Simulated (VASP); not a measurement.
# CdF₂: convergence, molecular dynamics at constant energy

CdF₂, Fm-3m (no. 225), 12 atoms in the cell. PBE, molecular dynamics; PAW potentials Cd, F (PBE set). VASP 6.6.1.

Wanted: spread of the conserved energy within 1 meV/atom; rise of the mean potential energy above the start within 2 meV/atom; mean pressure within 0.5 GPa.

Ensemble: NVE; Temperature set (K): 2000.

POSCAR:
```
CdF2
1.0
    5.3880000000      0.0000000000      0.0000000000
    0.0000000000      5.3880000000      0.0000000000
    0.0000000000      0.0000000000      5.3880000000
Cd F
4 8
Direct
    0.0000000000      0.0000000000      0.0000000000
    0.0000000000      0.5000000000      0.5000000000
    0.5000000000      0.0000000000      0.5000000000
    0.5000000000      0.5000000000      0.0000000000
    0.2500000000      0.2500000000      0.7500000000
    0.2500000000      0.7500000000      0.7500000000
    0.2500000000      0.7500000000      0.2500000000
    0.2500000000      0.2500000000      0.2500000000
    0.7500000000      0.2500000000      0.2500000000
    0.7500000000      0.7500000000      0.2500000000
    0.7500000000      0.7500000000      0.7500000000
    0.7500000000      0.2500000000      0.7500000000
```

The series start from Time step (fs): 1.125; Electronic threshold (eV): 1e-5; Cutoff (eV): 400; k mesh: 2 × 2 × 2; Precision and projection: Accurate, reciprocal space; Electronic algorithm: Normal; Extrapolation between steps: IWAVPR 12, NELMIN 4. Each series keeps the choices made before it, and each single choice may use up half of a tolerance.

## Time step (fs)

| Time step (fs) | Spread of the conserved energy (meV/atom) | Rise of the mean potential energy above the start (meV/atom) | Mean pressure (GPa) | Time (s) |
|---|---|---|---|---|
| 3.375 | 1.3 | 93.5 | 2.04 | 65 |
| 2.25 | 0.7 | 96.3 | 2.21 | 78 |
| 1.688 | 0.4 | 97.8 | 2.23 | 107 |
| 1.125 | 0.3 | 98.0 | 2.21 | 172 |
| 0.562 (reference) | 0.0 | 98.8 | 2.22 | 303 |

Chosen: 1.688, the loosest value from which every tighter one stays within half of the tolerance.

## Electronic threshold (eV)

| Electronic threshold (eV) | Spread of the conserved energy (meV/atom) | Rise of the mean potential energy above the start (meV/atom) | Mean pressure (GPa) | Time (s) |
|---|---|---|---|---|
| 0.001 | 0.8 | 97.8 | 2.22 | 107 |
| 0.0001 | 0.7 | 97.8 | 2.25 | 119 |
| 1e-5 | 0.4 | 97.8 | 2.23 | 107 |
| 1e-6 | 0.4 | 97.8 | 2.21 | 152 |
| 1e-7 (reference) | 0.3 | 97.7 | 2.20 | 178 |

Chosen: 0.0001.

## Cutoff (eV)

| Cutoff (eV) | Spread of the conserved energy (meV/atom) | Rise of the mean potential energy above the start (meV/atom) | Mean pressure (GPa) | Time (s) |
|---|---|---|---|---|
| 300 | 0.8 | 97.7 | -53.17 | 73 |
| 360 | 0.8 | 96.5 | -10.92 | 99 |
| 400 | 0.7 | 97.8 | 2.25 | 119 |
| 460 | 0.7 | 98.2 | 10.18 | 123 |
| 520 | 0.7 | 98.0 | 11.88 | 117 |
| 580 (reference) | 0.7 | 98.1 | 11.78 | 128 |

Chosen: 520.

## k mesh

| k mesh | Spread of the conserved energy (meV/atom) | Rise of the mean potential energy above the start (meV/atom) | Mean pressure (GPa) | Time (s) |
|---|---|---|---|---|
| 1 × 1 × 1 | 1.0 | 67.4 | 17.32 | 33 |
| 2 × 2 × 2 | 0.7 | 98.0 | 11.88 | 117 |
| 3 × 3 × 3 | 0.8 | 97.7 | 11.94 | 268 |
| 4 × 4 × 4 (reference) | 0.8 | 97.7 | 11.94 | 478 |

Chosen: 2 × 2 × 2.

## Precision and projection

| Precision and projection | Spread of the conserved energy (meV/atom) | Rise of the mean potential energy above the start (meV/atom) | Mean pressure (GPa) | Time (s) |
|---|---|---|---|---|
| Accurate, reciprocal space | 0.7 | 98.0 | 11.88 | 117 |
| Accurate, Auto | 0.7 | 98.1 | 11.86 | 138 |
| Normal, Auto | 0.8 | 97.8 | 11.89 | 68 |
| Single, Auto | 0.7 | 98.3 | 11.86 | 100 |
| Low, On | no result | no result | no result | 58 |

Chosen: Normal, Auto, the fastest of those that stay within half of the tolerance.

## Electronic algorithm

| Electronic algorithm | Spread of the conserved energy (meV/atom) | Rise of the mean potential energy above the start (meV/atom) | Mean pressure (GPa) | Time (s) |
|---|---|---|---|---|
| Normal | 0.8 | 97.8 | 11.89 | 68 |
| Fast | 1.2 | 98.0 | 11.92 | 60 |
| VeryFast | 0.6 | 97.8 | 11.83 | 58 |
| All | 0.6 | 97.8 | 11.84 | 90 |

Chosen: Normal; no other choice that stays within half of the tolerance saves 30 % of the time.

## Extrapolation between steps

| Extrapolation between steps | Spread of the conserved energy (meV/atom) | Rise of the mean potential energy above the start (meV/atom) | Mean pressure (GPa) | Time (s) |
|---|---|---|---|---|
| IWAVPR 12, NELMIN 4 | 0.8 | 97.8 | 11.89 | 68 |
| NELMIN 2 | 0.8 | 97.8 | 11.91 | 64 |
| MAXMIX 40 | 0.5 | 97.7 | 11.85 | 70 |
| IWAVPR 11 | 1.8 | 97.1 | 11.74 | 76 |
| IWAVPR 0 | 0.7 | 97.5 | 11.80 | 104 |
| IWAVPR 13 | 0.8 | 97.5 | 11.93 | 79 |

Chosen: IWAVPR 12, NELMIN 4.

## All choices together

| Input | Spread of the conserved energy (meV/atom) | Rise of the mean potential energy above the start (meV/atom) | Mean pressure (GPa) | Time (s) |
|---|---|---|---|---|
| defaults with a 3 fs step (naive) | 2.6 | 70.2 | 7.98 | 32 |
| chosen settings | 0.8 | 97.8 | 11.89 | 68 |
| reference settings throughout | 0.0 | 98.6 | 11.81 | 1626 |

The tolerance is met.

## The input

INCAR:
```
  GGA = PE
  PREC = Normal
  ENCUT = 520
  EDIFF = 1E-4
  NELMIN = 4
  NELM = 60
  ALGO = Normal
  LREAL = Auto
  LASPH = T
  ISMEAR = 0
  SIGMA = 0.05
  ISYM = 0
  LWAVE = F
  LCHARG = F
  IBRION = 0
  NSW = 27
  POTIM = 1.688
  TEBEG = 2000
  MDALGO = 1
  ANDERSEN_PROB = 0.0
  ISIF = 2
  RANDOM_SEED = 843827 0 0
  KPAR = 4
```

KPOINTS:
```
Automatic mesh
0
Monkhorst-Pack
  2 2 2
  0 0 0
```

Commands:
```
cat potpaw_PBE.64/Cd/POTCAR potpaw_PBE.64/F/POTCAR > POTCAR
mpirun -np 4 vasp_std > vasp.out
```

Limits: 46 fs of 12 atoms are too short for converged averages; the cell is only 5.4 Å across, so each atom moves in step with near copies of itself.

The chosen input took VASP 6.6.1 68 s on 4 cores (AMD EPYC 9R14 (Zen 4)), a shared host.

## An input that fails: electronic threshold far too loose

It runs to its end, but against the starting run it is off by 14.6 meV/atom in the spread of the conserved energy, 7.6 meV/atom in the rise of the mean potential energy above the start, 0.65 GPa in the mean pressure.

Changed tags against the starting input:
```
- EDIFF = 1e-05
- NELMIN = 4
+ EDIFF = 0.1
```
